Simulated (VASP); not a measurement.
# Ti2Tl (Fm-3m) in VASP: single point with PBE

Aim: the single point of Ti2Tl with PBE.

Everything below comes from runs of VASP 6.6.1. Logs are shortened: lines on timing, memory, paths and dates and some standing lists are left out, and cuts for length are marked.

**1. Starting point**

The structure is cubic, space group Fm-3m (No. 225). Conventional cell: a = 6.518 Å, b = 6.518 Å, c = 6.518 Å, α = 90.00°, β = 90.00°, γ = 90.00°. Ti (site symmetry -43m) has 4 Tl at 2.82 Å as nearest neighbours. Tl (site symmetry m-3m) is surrounded by 8 Ti at 2.82 Å.

The cell was built by a generator and needn't be a form met in nature.

**2. Single point, PBE, collinear spin, typed start**

Contents of INCAR:

```
SYSTEM = Ti2Tl
ALGO = Fast
EDIFF = 1E-7
ENCUT = 520
GGA = PE
ISIF = 2
ISMEAR = 0
ISPIN = 2
LASPH = .TRUE.
LCHARG = .FALSE.
LMAXMIX = 4
LORBIT = 11
LREAL = .FALSE.
LWAVE = .FALSE.
MAGMOM = 0.89 0.89 0
NBANDS = 30
NELM = 150
PREC = Accurate
SIGMA = 0.1
```

Contents of KPOINTS:

```
k-points
0
G
  12 12 12
  0 0 0
```

Contents of POSCAR:

```
Ti2Tl
1.0
    0.0000000000      3.2588021615      3.2588021615
    3.2588021615      0.0000000000      3.2588021615
    3.2588021615      3.2588021615      0.0000000000
Ti Tl
2 1
Direct
    0.2500000000      0.2500000000      0.2500000000
    0.7500000000      0.7500000000      0.7500000000
    0.0000000000      0.0000000000      0.0000000000
```

Potentials or basis: VASP PAW PBE potentials, release 64 (Ti_sv, Tl_d).

Started as:

```
> cat potpaw_PBE.64/Ti_sv/POTCAR potpaw_PBE.64/Tl_d/POTCAR > POTCAR
> mpirun -np 1 vasp_std > vasp.out
```

OUTCAR:

```text
SYSTEM = Ti2Tl
   EDIFF = 1E-7
   ENCUT = 520
   GGA = PE
   ISIF = 2
   ISMEAR = 0
   ISPIN = 2
   LASPH = .TRUE.
   LORBIT = 11
   LREAL = .FALSE.
   NELM = 150
   PREC = Accurate

 ion  position               nearest neighbor table
   1  0.250  0.250  0.250-   3 2.82   3 2.82   3 2.82   3 2.82
   2  0.750  0.750  0.750-   3 2.82   3 2.82   3 2.82   3 2.82
   3  0.000  0.000  0.000-   2 2.82   2 2.82   2 2.82   1 2.82   1 2.82   1 2.82   2 2.82   1 2.82

  LATTYP: Found a face centered cubic cell.
 ALAT       =     6.5176043230

  Lattice vectors:

 A1 = (   0.0000000000,   3.2588021615,   3.2588021615)
 A2 = (   3.2588021615,   0.0000000000,   3.2588021615)
 A3 = (   3.2588021615,   3.2588021615,   0.0000000000)

Analysis of symmetry for initial positions (statically):
=====================================================================
 Subroutine PRICEL returns:
 Original cell was already a primitive cell.

 Routine SETGRP: Setting up the symmetry group for a
 face centered cubic supercell.

 Subroutine GETGRP returns: Found 48 space group operations
 (whereof 48 operations were pure point group operations)
 out of a pool of 48 trial point group operations.

The static configuration has the point symmetry O_h .

Analysis of symmetry for dynamics (positions and initial velocities):
=====================================================================
 Subroutine PRICEL returns:
 Original cell was already a primitive cell.

 Routine SETGRP: Setting up the symmetry group for a
 face centered cubic supercell.

 Subroutine GETGRP returns: Found 48 space group operations
 (whereof 48 operations were pure point group operations)
 out of a pool of 48 trial point group operations.

The dynamic configuration has the point symmetry O_h .

Analysis of structural, dynamic, and magnetic symmetry:
=====================================================================
 Subroutine PRICEL returns:
 Original cell was already a primitive cell.

 Routine SETGRP: Setting up the symmetry group for a
 face centered cubic supercell.

 Subroutine GETGRP returns: Found 48 space group operations
 (whereof 48 operations were pure point group operations)
 out of a pool of 48 trial point group operations.

The overall configuration has the point symmetry O_h .

 Subroutine INISYM returns: Found 48 space group operations
 (whereof 48 operations are pure point group operations),
 and found     1 'primitive' translations

----------------------------------------------------------------------------------------

                                     Primitive cell

  volume of cell :      69.2156

[... 119 lines left out ...]
   LEPSILON=     F    determine dielectric tensor
   LRPA    =     F    only Hartree local field effects (RPA)
 spin polarized calculation
 RMM-DIIS sequential band-by-band and
 Gauss-broadening in eV      SIGMA  =   0.10
  energy-cutoff  :      520.00
  volume of cell :       69.22
 maximum number of plane-waves:      1892
 NGX is ok and might be reduce to    36
   NGX = 17   NGY = 17   NGZ = 17

 number of electron      36.9999997 magnetization       2.0810071

 Free energy of the ion-electron system (eV)
  ---------------------------------------------------
  ext. energy  EPLUGINS =         0.00000000
  ---------------------------------------------------
  free energy    TOTEN  =       -16.25153164 eV

  energy without entropy =      -16.23928408  energy(sigma->0) =      -16.24540786

 E-fermi :   6.6103     XC(G=0): -10.4053

 val. band max:        6.6070868873   @ k =  -0.3333   0.2500   0.0833
 cond. band min:       6.6395443322   @ k =   0.5000   0.2500   0.0833
 fundamental gap:      0.0324574449
 Fermi energy:         6.6103119412

 spin component 1

 k-point     1 :       0.0000    0.0000    0.0000
  band No.  band energies     occupation
      1     -51.0332      1.00000
      2     -51.0035      1.00000
      3     -27.3235      1.00000
      4     -27.3235      1.00000
      5     -27.3235      1.00000
      6     -27.2272      1.00000
[... 781 lines left out ...]
     29      13.6184      0.00000
     30      14.5566      0.00000

 [... further k-points ...]

 spin component 2

 k-point     1 :       0.0000    0.0000    0.0000
  band No.  band energies     occupation
      1     -50.2730      1.00000
      2     -50.2440      1.00000
      3     -26.5589      1.00000
      4     -26.5589      1.00000
      5     -26.5589      1.00000
      6     -26.4662      1.00000
[... 781 lines left out ...]
     29      13.9497      0.00000
     30      15.0124      0.00000

 [... further k-points ...]

------------------------ aborting loop because EDIFF is reached ----------------------------------------

  FORCE on cell =-STRESS in cart. coord.  units (eV):
  Direction    XX          YY          ZZ          XY          YZ          ZX
  --------------------------------------------------------------------------------------
  -------------------------------------------------------------------------------------
  Total       -0.0176323     -0.0176323     -0.0176323     -0.0000000     -0.0000000      0.0000000
  in kB       -0.4081467     -0.4081467     -0.4081467     -0.0000000     -0.0000000      0.0000000
  external PRESSURE =      -0.4081467 kB  Pullay stress =       0.0000000 kB

 VOLUME and BASIS-vectors are now :
 -----------------------------------------------------------------------------
  energy-cutoff  :      520.00
  volume of cell :       69.22
      direct lattice vectors                 reciprocal lattice vectors
     0.000000000  3.258802161  3.258802161    -0.153430609  0.153430609  0.153430609
     3.258802161  0.000000000  3.258802161     0.153430609 -0.153430609  0.153430609
     3.258802161  3.258802161  0.000000000     0.153430609  0.153430609 -0.153430609

 POSITION                                       TOTAL-FORCE (eV/Angst)
 -----------------------------------------------------------------------------------
      1.62940      1.62940      1.62940        -0.000000     -0.000000     -0.000000
      4.88820      4.88820      4.88820         0.000000      0.000000      0.000000
      0.00000      0.00000      0.00000        -0.000000     -0.000000      0.000000
 -----------------------------------------------------------------------------------
    total drift:                                0.000000      0.000000      0.000000

  FREE ENERGIE OF THE ION-ELECTRON SYSTEM (eV)
  ---------------------------------------------------
  free  energy   TOTEN  =       -16.2515316367 eV

  energy  without entropy=      -16.2392840830  energy(sigma->0) =      -16.24540786

 total charge

# of ion       s       p       d       tot
------------------------------------------
    1        2.177   6.076   1.846  10.098
    2        2.177   6.076   1.846  10.098
    3        1.045   1.013   9.561  11.619
--------------------------------------------------
tot          5.398  13.165  13.253  31.816

 magnetization (x)

# of ion       s       p       d       tot
------------------------------------------
    1        0.006   0.015   0.779   0.800
    2        0.006   0.015   0.779   0.800
    3       -0.014  -0.049   0.034  -0.030
--------------------------------------------------
tot         -0.002  -0.020   1.592   1.570
```

OSZICAR:

```text
N       E                     dE             d eps       ncg     rms          rms(c)
DAV:   1     0.407884324182E+03    0.40788E+03   -0.18161E+04  8648   0.135E+03
DAV:   2     0.208523219171E+02   -0.38703E+03   -0.37604E+03  8754   0.425E+02
DAV:   3    -0.159142792286E+02   -0.36767E+02   -0.36011E+02 14464   0.112E+02
[... 26 lines left out ...]
RMM:  30    -0.162515306537E+02   -0.52657E-06   -0.54092E-06  8447   0.366E-03    0.116E-04
RMM:  31    -0.162515309335E+02   -0.27982E-06   -0.27944E-06  8403   0.325E-03    0.396E-05
RMM:  32    -0.162515312284E+02   -0.29483E-06   -0.30343E-06  7771   0.292E-03    0.988E-05
RMM:  33    -0.162515313834E+02   -0.15507E-06   -0.15749E-06  8130   0.269E-03    0.263E-05
RMM:  34    -0.162515315481E+02   -0.16461E-06   -0.17531E-06  7563   0.248E-03    0.637E-05
RMM:  35    -0.162515316367E+02   -0.88595E-07   -0.92868E-07  7552   0.229E-03
   1 F= -.16251532E+02 E0= -.16245408E+02  d E =-.122476E-01  mag=     2.0810
```

stdout:

```text
[... 30 lines left out ...]
 num prob  num prob  num prob  num prob  num prob  num prob  num prob  num prob  num prob  num prob  num prob  num prob  num prob  num prob  num prob  num prob  num prob  num prob  num prob  num prob  num prob  num prob  num prob  num prob  num prob  num prob  num prob  num prob  num prob  num prob  num prob  num prob  num prob  num prob  num prob  num prob  num prob  num prob  num prob  num prob  num prob  num prob  num prob  num prob  num prob  num prob  num prob  num prob  num prob  num prob  num prob  num prob  num prob  num prob  num prob  num prob  num prob  num prob  num prob  num prob  num prob  num prob  num prob  num prob  num prob  num prob  nu
```

It took 5.5 min on 1 thread of Intel Xeon 6975P-C (Granite Rapids), shared host; peak memory 0.39 GiB.

What came out:

| Property | Result |
| --- | --- |
| Free energy | -16.2515 eV |
| Pressure | 0.0 GPa |
| Band gap on the k mesh | none (metal or under the smearing width) |
| Net moment | 2.08 μB per cell |
| Site moments | Ti +0.80; Tl -0.03 μB |
| Valence electrons inside the program's atomic spheres | Ti 10.10; Tl 11.62 |
